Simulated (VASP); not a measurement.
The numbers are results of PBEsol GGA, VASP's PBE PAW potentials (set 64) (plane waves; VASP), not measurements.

VASP ran on this input.

File POSCAR:
```
CsPbCl3
1
    5.6204759821     0.0000000000     0.0000000000
   -0.0000000000     5.6204759821    -0.0000000000
    0.0000000000    -0.0000000000     5.6204759821
Cs Pb Cl
1 1 3
Direct
  0.0000000000   0.0000000000   0.0000000000
  0.5000000000   0.5000000000   0.5000000000
  0.5000000000   0.0000000000   0.5000000000
  0.0000000000   0.5000000000   0.5000000000
  0.5000000000   0.5000000000   0.0000000000
```

File KPOINTS:
```
Automatic mesh
0
Gamma
5 5 5
0 0 0
```

**INCAR**
```
SYSTEM = CsPbCl3
PREC = Accurate
ENCUT = 400
EDIFF = 1E-7
NELM = 100
ALGO = Normal
LREAL = .FALSE.
LASPH = .TRUE.
ISMEAR = 0
SIGMA = 0.01
GGA = PS
LMAXMIX = 4
LWAVE = .FALSE.
LCHARG = .FALSE.
LOPTICS = .TRUE.
NBANDS = 78
NEDOS = 1001
CSHIFT = 0.1
```

POTCAR, in this order: Cs_sv Pb_d Cl (PBE.64 set). Program: vasp_std.

The run wrote:

OSZICAR:
```
       N       E                     dE             d eps       ncg     rms          rms(c)
DAV:   1     0.346257029896E+03    0.34626E+03   -0.13660E+04  1560   0.422E+02
DAV:   2     0.240240436039E+02   -0.32223E+03   -0.28970E+03  1728   0.136E+02
DAV:   3    -0.179204968833E+02   -0.41945E+02   -0.40668E+02  1868   0.552E+01
DAV:   4    -0.190716603971E+02   -0.11512E+01   -0.11486E+01  1858   0.996E+00
DAV:   5    -0.190998809993E+02   -0.28221E-01   -0.28216E-01  2144   0.161E+00    0.530E+00
DAV:   6    -0.184236860487E+02    0.67619E+00   -0.34125E-01  2270   0.478E+00    0.292E+00
DAV:   7    -0.183864011686E+02    0.37285E-01   -0.20007E-01  2288   0.150E+00    0.178E+00
DAV:   8    -0.183983396156E+02   -0.11938E-01   -0.49202E-02  1810   0.816E-01    0.949E-01
DAV:   9    -0.183931245974E+02    0.52150E-02   -0.49979E-03  1968   0.335E-01    0.239E-01
DAV:  10    -0.183934359606E+02   -0.31136E-03   -0.14478E-03  1800   0.779E-02    0.413E-02
DAV:  11    -0.183934863671E+02   -0.50407E-04   -0.64702E-05  1952   0.220E-02    0.554E-02
DAV:  12    -0.183934840761E+02    0.22910E-05   -0.74019E-06  1816   0.839E-03    0.120E-02
DAV:  13    -0.183934841318E+02   -0.55733E-07   -0.23489E-06  1904   0.436E-03    0.265E-03
DAV:  14    -0.183934843985E+02   -0.26663E-06   -0.22588E-07  2152   0.164E-03    0.791E-04
DAV:  15    -0.183934843484E+02    0.50044E-07   -0.17064E-08  1552   0.375E-04
   1 F= -.18393484E+02 E0= -.18393484E+02  d E =-.122345E-33
 imaginary and real dielectric function
```

OUTCAR:
```
------------------------ aborting loop because EDIFF is reached ----------------------------------------
  FORCE on cell =-STRESS in cart. coord.  units (eV):
  Direction    XX          YY          ZZ          XY          YZ          ZX
  --------------------------------------------------------------------------------------
  Total       -0.1049714     -0.1049714     -0.1049714      0.0000000      0.0000000      0.0000000
  in kB       -0.9472445     -0.9472445     -0.9472445      0.0000000      0.0000000      0.0000000
  external PRESSURE =      -0.9472445 kB  Pullay stress =       0.0000000 kB
  volume of cell :      177.55
      direct lattice vectors                 reciprocal lattice vectors
     5.620475982  0.000000000  0.000000000     0.177920874  0.000000000  0.000000000
     0.000000000  5.620475982  0.000000000     0.000000000  0.177920874  0.000000000
     0.000000000  0.000000000  5.620475982     0.000000000  0.000000000  0.177920874
 POSITION                                       TOTAL-FORCE (eV/Angst)
 -----------------------------------------------------------------------------------
      0.00000      0.00000      0.00000         0.000000      0.000000      0.000000
      2.81024      2.81024      2.81024         0.000000      0.000000      0.000000
      2.81024      0.00000      2.81024         0.000000      0.000000      0.000000
      0.00000      2.81024      2.81024         0.000000      0.000000      0.000000
      2.81024      2.81024      0.00000         0.000000      0.000000      0.000000
 -----------------------------------------------------------------------------------
    total drift:                                0.000000      0.000000     -0.000000
  FREE ENERGIE OF THE ION-ELECTRON SYSTEM (eV)
  ---------------------------------------------------
  free  energy   TOTEN  =       -18.3934843484 eV

  energy  without entropy=      -18.3934843484  energy(sigma->0) =      -18.39348435

 plasma frequency squared (from intraband transitions) (eV^2)
  --------------------------------------------------------------------------------------
       0.000      -0.000      -0.000
       0.000       0.000       0.000
      -0.000       0.000       0.000

 plasma frequency squared (from interband transitions, int dw w eps(2)(w)) (eV^2)
  --------------------------------------------------------------------------------------
     266.327       0.000       0.000      -0.000       0.000       0.000
       0.000       0.000     266.327       0.000       0.000       0.000
       0.000      -0.000       0.000      -0.000     266.327       0.000
```
(Selected blocks of OUTCAR.)

The dielectric response may not be converged in the k-mesh: the 5 5 5 Gamma-centred mesh leaves out the zone corner R, where the band edges of this cubic perovskite lie.

The compound is CsPbCl3 in the cubic perovskite structure, the ideal cubic form; the compound distorts at low or room temperature. It was relaxed first.
